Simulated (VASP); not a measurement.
Calculation: HSE06 screened hybrid, VASP's PBE PAW potentials (set 64) (plane waves; VASP).

VASP ran on this input.

POSCAR:
```
Hf32HO63
1
   10.2706259136     0.0000000000    -0.0142666466
    0.0000000000    10.3806340934     0.0000000000
   -1.7810476476     0.0000000000    10.4743597843
Hf O H
32 63 1
Direct
  0.1392708999   0.2274920923   0.3532665033
  0.3611046412   0.2706090119   0.1476069404
  0.3584796838   0.4821048439   0.3923760435
  0.1381843053   0.0210830228   0.1035667501
  0.1364597092   0.2288531125   0.8546262842
  0.3561889448   0.2648484836   0.6497072302
  0.3611020380   0.4792664151   0.8975276078
  0.1365849043   0.0206819214   0.6020600712
  0.1373784355   0.7281208327   0.3532301901
  0.3614348721   0.7716939521   0.1464918004
  0.3615250734   0.9766448372   0.3969833234
  0.1370401250   0.5214813556   0.1019476594
  0.1385190176   0.7293364659   0.8537422820
  0.3609281418   0.7707541475   0.6474354743
  0.3621155228   0.9779403980   0.8973186887
  0.1379739295   0.5224521298   0.6049088808
  0.6379215017   0.2279134251   0.3541606202
  0.8612981060   0.2706930291   0.1470554075
  0.8625786969   0.4768940351   0.3965693069
  0.6385152340   0.0222495958   0.1030761894
  0.6385936949   0.2303961776   0.8522132755
  0.8610101084   0.2708089393   0.6467167964
  0.8611622279   0.4785225565   0.8974818070
  0.6377566306   0.0214765047   0.6027696395
  0.6378745256   0.7273615653   0.3537713222
  0.8609148998   0.7712429781   0.1469282506
  0.8601392181   0.9782141866   0.3955609501
  0.6386262233   0.5209155951   0.1042643721
  0.6380468618   0.7277332229   0.8541994056
  0.8620575419   0.7736030010   0.6473059802
  0.8603728395   0.9784462157   0.8970507197
  0.6462048630   0.5252565774   0.6046557660
  0.2367345172   0.3700073286   0.4940273487
  0.2757307358   0.1292667061   0.0103548832
  0.2765212769   0.1202300715   0.2608379693
  0.2234020323   0.3797505341   0.2399405407
  0.0353722398   0.1667470465   0.1730718777
  0.4644927326   0.3336355291   0.3323911347
  0.4655445866   0.4143558120   0.0774050289
  0.0343889007   0.0826741953   0.4211399033
  0.2232683804   0.3708490413   0.9901371295
  0.2756032437   0.1265119876   0.5100467520
  0.2775880915   0.1228352874   0.7598749235
  0.2225956512   0.3790641754   0.7402329729
  0.0349404151   0.1666751629   0.6724837729
  0.4668746627   0.3404187637   0.8196357980
  0.0338533410   0.0831935685   0.9226742101
  0.2236322849   0.8685638450   0.4901115754
  0.2756515713   0.6294369425   0.0104794190
  0.2760944609   0.6206040889   0.2593536950
  0.2237724006   0.8784773684   0.2397851052
  0.0343189503   0.6664914304   0.1723185563
  0.4647055295   0.8312232476   0.3285044136
  0.4660105219   0.9161737273   0.0772046658
  0.0366502868   0.5811371838   0.4225604782
  0.2238737311   0.8713106736   0.9900966717
  0.2789507102   0.6262204979   0.5113013134
  0.2758268591   0.6211243487   0.7609851578
  0.2239635396   0.8803363962   0.7402856198
  0.0350219300   0.6678077754   0.6718774986
  0.4655804930   0.8331815714   0.8275838451
  0.4654520307   0.9158124111   0.5789560678
  0.0341530782   0.5833047870   0.9215280057
  0.7224349976   0.3713207440   0.4907424385
  0.7758893305   0.1293852939   0.0101337763
  0.7760622174   0.1205979957   0.2598637759
  0.7245923325   0.3780612978   0.2405147893
  0.5342078367   0.1667218589   0.1732442612
  0.9674147577   0.3330628570   0.3286250308
  0.9645251999   0.4163822160   0.0778551507
  0.5347451975   0.0811018463   0.4212081754
  0.7227674139   0.3706785628   0.9897372279
  0.7759134559   0.1290848261   0.5099876385
  0.7739422580   0.1213408919   0.7600797400
  0.7222163051   0.3805096214   0.7388769551
  0.5342546466   0.1724284958   0.6669365569
  0.9634858741   0.3324939853   0.8282524464
  0.9655607309   0.4161335339   0.5782681153
  0.5333131267   0.0863738365   0.9210032918
  0.7232892995   0.8705479318   0.4896134895
  0.7758002512   0.6288828846   0.0106754591
  0.7761187832   0.6201573174   0.2612908447
  0.7226351239   0.8785713152   0.2397859041
  0.5333405161   0.6640091610   0.1749427903
  0.9646298190   0.8322658607   0.3284422693
  0.9645762503   0.9166476470   0.0782955839
  0.5339991259   0.5810145301   0.4277472866
  0.7228290938   0.8708769605   0.9898792886
  0.7774490438   0.6293293634   0.5110264663
  0.7772582321   0.6218514429   0.7604700763
  0.7226407650   0.8790434253   0.7397549243
  0.5319574673   0.6593438199   0.6741801349
  0.9651342448   0.8342202174   0.8278552840
  0.9644911902   0.9174156755   0.5771855245
  0.5337138947   0.5848897742   0.9251567037
  0.4698476145   0.4158106773   0.5750307272
```

### INCAR
```
SYSTEM = Hf32HO63
PREC = Normal; ENCUT = 400; LREAL = Auto
LASPH = .True.; ISYM = 0
EDIFF = 1E-5; NELM = 50; NELMIN = 4
ALGO = Normal; LMAXMIX = 6
ISMEAR = 0; SIGMA = 0.05
GGA = PE; LHFCALC = .True.; AEXX = 0.25
HFSCREEN = 0.2; PRECFOCK = Fast
ISPIN = 2; NUPDOWN = 1
ISIF = 0
LWAVE = .False.; LCHARG = .False.; LORBIT = 10
```

File KPOINTS:
```
Regular mesh
0
G
1 1 1
```

POTCAR, in this order: Hf O H (PBE.64 set). Program: vasp_gam. Read from the step before: WAVECAR. The INCAR's line for the spin-polarised start is left out here.

Question: What will the output report for the largest plane-wave count, FFT grid (NGX, NGY, NGZ)?

Answer: 
| Item | Value |
|---|---|
| largest plane-wave count | 10145 |
| FFT grid (NGX, NGY, NGZ) | 50 × 54 × 54 |

The cell is a supercell of monoclinic HfO2 (P2_1/c) with a neutral defect, hydrogen in place of one oxygen: H_O8. The cell's shape comes from a PBE relaxation.
